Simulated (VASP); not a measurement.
All values below come from PBE GGA, VASP's PBE PAW potentials (set 64) (plane waves; VASP).

A VASP calculation is set up with these files.

INCAR:
```
SYSTEM = BRh
PREC = Accurate
ENCUT = 520
EDIFF = 1E-6
NELM = 100
ALGO = Normal
LREAL = .FALSE.
LASPH = .TRUE.
ISMEAR = 1
SIGMA = 0.1
GGA = PE
LMAXMIX = 4
LWAVE = .FALSE.
LCHARG = .FALSE.
ISIF = 2
NBANDS = 44
```

File POSCAR:
```
BRh
1
    3.3770700000     0.0000000000     0.0000000000
   -1.6885350000     2.9246280000     0.0000000000
    0.0000000000     0.0000000000     4.0956800000
B Rh
2 2
Direct
  0.0000000000   0.0000000000   0.0000000000
  0.0000000000   0.0000000000   0.5000000000
  0.6666670000   0.3333330000   0.7500000000
  0.3333330000   0.6666670000   0.2500000000
```

File KPOINTS:
```
K-points
0
gamma
9 9 7
0 0 0
```

POTCAR, in this order: B Rh_pv (PBE.64 set). Program: vasp_std.

What VASP printed:

### OSZICAR
```
       N       E                     dE             d eps       ncg     rms          rms(c)
DAV:   1     0.410230852683E+03    0.41023E+03   -0.18674E+04  4232   0.906E+02
DAV:   2    -0.140897168233E+02   -0.42432E+03   -0.39743E+03  4440   0.321E+02
DAV:   3    -0.321215529299E+02   -0.18032E+02   -0.17742E+02  5212   0.710E+01
DAV:   4    -0.322207559023E+02   -0.99203E-01   -0.99113E-01  4972   0.523E+00
DAV:   5    -0.322212683654E+02   -0.51246E-03   -0.51243E-03  4592   0.362E-01    0.246E+01
DAV:   6    -0.299463299409E+02    0.22749E+01   -0.44503E+00  4776   0.193E+01    0.652E+00
DAV:   7    -0.295088362031E+02    0.43749E+00   -0.88785E-01  4700   0.752E+00    0.525E+00
DAV:   8    -0.294868125664E+02    0.22024E-01   -0.20719E-02  4700   0.909E-01    0.903E-01
DAV:   9    -0.294866355040E+02    0.17706E-03   -0.12734E-03  4760   0.196E-01    0.904E-02
DAV:  10    -0.294865569834E+02    0.78521E-04   -0.11157E-04  4700   0.662E-02    0.468E-02
DAV:  11    -0.294865508792E+02    0.61042E-05   -0.55280E-06  4656   0.124E-02    0.835E-03
DAV:  12    -0.294865504451E+02    0.43409E-06   -0.45345E-07  2796   0.364E-03
   1 F= -.29486550E+02 E0= -.29486487E+02  d E =-.190545E-03
```

File OUTCAR:
```
------------------------ aborting loop because EDIFF is reached ----------------------------------------
  FORCE on cell =-STRESS in cart. coord.  units (eV):
  Direction    XX          YY          ZZ          XY          YZ          ZX
  --------------------------------------------------------------------------------------
  Total        0.8009439      0.8009437      0.9863023      0.0000000      0.0000000      0.0000000
  in kB       31.7231253     31.7231164     39.0646466      0.0000000      0.0000000      0.0000000
  external PRESSURE =      34.1702961 kB  Pullay stress =       0.0000000 kB
  volume of cell :       40.45
      direct lattice vectors                 reciprocal lattice vectors
     3.377070000  0.000000000  0.000000000     0.296114679  0.170961914  0.000000000
    -1.688535000  2.924628000  0.000000000     0.000000000  0.341923828  0.000000000
     0.000000000  0.000000000  4.095680000     0.000000000  0.000000000  0.244159700
 POSITION                                       TOTAL-FORCE (eV/Angst)
 -----------------------------------------------------------------------------------
      0.00000      0.00000      0.00000         0.000000     -0.000000      0.000000
      0.00000      0.00000      2.04784         0.000000     -0.000000      0.000000
      1.68854      0.97488      3.07176        -0.000000     -0.000000      0.000000
     -0.00000      1.94975      1.02392         0.000000      0.000000     -0.000000
 -----------------------------------------------------------------------------------
    total drift:                               -0.000000      0.000000      0.000000
  FREE ENERGIE OF THE ION-ELECTRON SYSTEM (eV)
  ---------------------------------------------------
  free  energy   TOTEN  =       -29.4865504451 eV

  energy  without entropy=      -29.4863599006  energy(sigma->0) =      -29.48648693
```
(Selected blocks of OUTCAR.)

The structure comes from a computed database's BRh entry (P6_3/mmc); how it stands against other phases isn't given here. The cell was not relaxed at this level. The run is one of a series of settings (NBANDS = 44 against the base run), some of them coarse on purpose.
